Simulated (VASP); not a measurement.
Input:

```xyz
8
Lattice="3.7431 0.0000 0.0000 -1.8715 3.2416 0.0000 0.0000 0.0000 16.4888" Properties=species:S:1:pos:R:3 pbc="T T T"
Ga     0.0000     0.0000     1.2136
Ga     0.0000     0.0000    15.2752
Ga     1.8715     1.0805     7.0310
Ga     1.8715     1.0805     9.4577
Se     1.8715     1.0805    14.1007
Se     1.8715     1.0805     2.3880
Se     0.0000     2.1611    10.6322
Se     0.0000     2.1611     5.8565
```

Method: PBEsol GGA, VASP's PBE PAW potentials (set 64) (plane waves; VASP 6.6.1). Numerical set-up: 400 eV cut-off, 8×8×2 Γ-centred mesh, tetrahedra with Blöchl corrections, potentials Ga_d Se.

Without a dispersion term in the relaxation, distances and binding between the weakly bound layers, chains or molecules are unreliable, and so is what depends on them.

### Question
Estimate the energy per atom (σ→0).

### Answer

```yaml
energy per atom (σ→0): -4.155 eV/atom
```

The absolute energy has meaning only against runs of the same code, potentials and settings.

The structure comes from a computed database's GaSe entry (P-6m2); how it stands against other phases isn't given here. It was relaxed first.
